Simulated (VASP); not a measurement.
VASP runs on NaSnBr₃ (space group Pm-3m) share one base input (PBE GGA, plane waves, VASP's PBE PAW potentials (set 64)) and change the settings named in each case.

File POSCAR:
```
NaSnBr3
1
    5.4165920000     0.0000000000     0.0000000000
    0.0000000000     5.4165920000     0.0000000000
    0.0000000000     0.0000000000     5.4165920000
Na Sn Br
1 1 3
Direct
  0.0000000000   0.0000000000   0.0000000000
  0.5000000000   0.5000000000   0.5000000000
  0.0000000000   0.5000000000   0.5000000000
  0.5000000000   0.5000000000   0.0000000000
  0.5000000000   0.0000000000   0.5000000000
```

**KPOINTS**
```
Regular mesh
0
gamma
3 3 3
```

**INCAR**
```
ALGO = Normal
EDIFF = 1E-6
ENCUT = 300
GGA = PE
ISIF = 2
ISMEAR = 0
LASPH = .True.
LCHARG = .False.
LMAXMIX = 4
LREAL = .False.
LWAVE = .False.
NELM = 100
PREC = Accurate
SIGMA = 0.136
SYSTEM = NaSnBr3
```

POTCAR, in this order: Na_pv Sn_d Br (PBE.64 set). Program: vasp_std.

| change | E(σ→0) (eV/atom) | pressure (GPa) | −TS (eV) |
|---|---|---|---|
| base run | -2.8684 | 6.02 | 0.0000 |
| GGA = PS | -3.1213 | 4.34 | 0.0000 |
| GGA_COMPAT = .FALSE., LNONCOLLINEAR = .TRUE., LSORBIT = .TRUE., MAGMOM = 0.0 0.0 0.0 0.0 0.0 0.0 0.0 0.0 0.0 0.0 0.0 0.0 0.0 0.0 0.0, program vasp_ncl | -2.8936 | 6.03 | 0.0000 |
| KPOINTS 2×2×2 Γ-centred mesh | -2.5737 | 8.29 | -0.0282 |
 Energies of different potentials or functionals have different zeros.  Unless said otherwise, spin-orbit coupling is left out, though it shifts the bands of the heavy elements here. At 300 eV the pressure can carry a Pulay error. The 2×2×2 mesh is far too coarse here, and no denser mesh was run to show that 3×3×3 is converged, so the energies and pressures can carry a mesh error too.

Left out are runs that ran out of time, are held back, or changed the cell or the kind of run, fixed moments of cells without a moment, rows past the twelfth, gaps on odd meshes, pressures of charged cells and columns that move by less than the noise.

The structure was generated: NaSnBr3 was put into an ordered model structure, which need not be its known phase. The cell was not relaxed at this level.
